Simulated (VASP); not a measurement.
Calculation: r2SCAN meta-GGA, VASP's PBE PAW potentials (set 64) (plane waves; VASP).

Input for VASP

INCAR:
```
LORBIT = 11
SYSTEM = CuF
LWAVE = .FALSE.
METAGGA = R2SCAN
LASPH = .TRUE.
ALGO = Normal   ! blocked Davidson
PREC = Accurate
LCHARG = .FALSE.
LMAXMIX = 4
LREAL = .FALSE.
ENCUT = 520
ISIF = 2   ! forces and stress, cell fixed
LMIXTAU = .TRUE.
NELM = 100   ! most electronic steps
NEDOS = 601   ! DOS grid
EDIFF = 1E-7   ! SCF stop (eV)
ISMEAR = -5
```

### KPOINTS_OPT
```
k-points along high-symmetry lines
10
Line-mode
Reciprocal
  0.000000   0.000000   0.000000 ! GAMMA
 -0.500000  -0.500000   0.000000 ! X

 -0.500000  -0.500000   0.000000 ! X
 -0.375000  -0.375000   0.250000 ! U

 -0.375000   0.000000   0.375000 ! K
  0.000000   0.000000   0.000000 ! GAMMA

  0.000000   0.000000   0.000000 ! GAMMA
 -0.000000  -0.000000   0.500000 ! L

 -0.000000  -0.000000   0.500000 ! L
 -0.500000  -0.250000   0.250000 ! W

 -0.500000  -0.250000   0.250000 ! W
 -0.500000  -0.500000   0.000000 ! X
```

**POSCAR**
```
CuF
1
    0.0000000000     2.3931841075     2.3931841075
    2.3931841075     0.0000000000     2.3931841075
    2.3931841075     2.3931841075     0.0000000000
Cu F
1 1
Direct
  1.0000000000   1.0000000000   1.0000000000
  0.2500000000   0.2500000000   0.2500000000
```

KPOINTS:
```
Automatic
0
G
  15 15 15
```

POTCAR, in this order: Cu F (PBE.64 set). Program: vasp_std.

### Question
What will the output report for the number of irreducible k-points (NKPTS), number of bands (NBANDS), largest plane-wave count, number of space-group operations, FFT grid (NGX, NGY, NGZ)?

### Answer

```yaml
number of irreducible k-points (NKPTS): 120
number of bands (NBANDS): 13
largest_plane_wave_count: 751
number_of_space_group_operations: 24
FFT grid (NGX, NGY, NGZ): 28 × 28 × 28
```

The structure was generated: CuF was put into the zinc blende type (F-43m), which need not be its known phase. It was relaxed first, which changed the volume by +32 %.
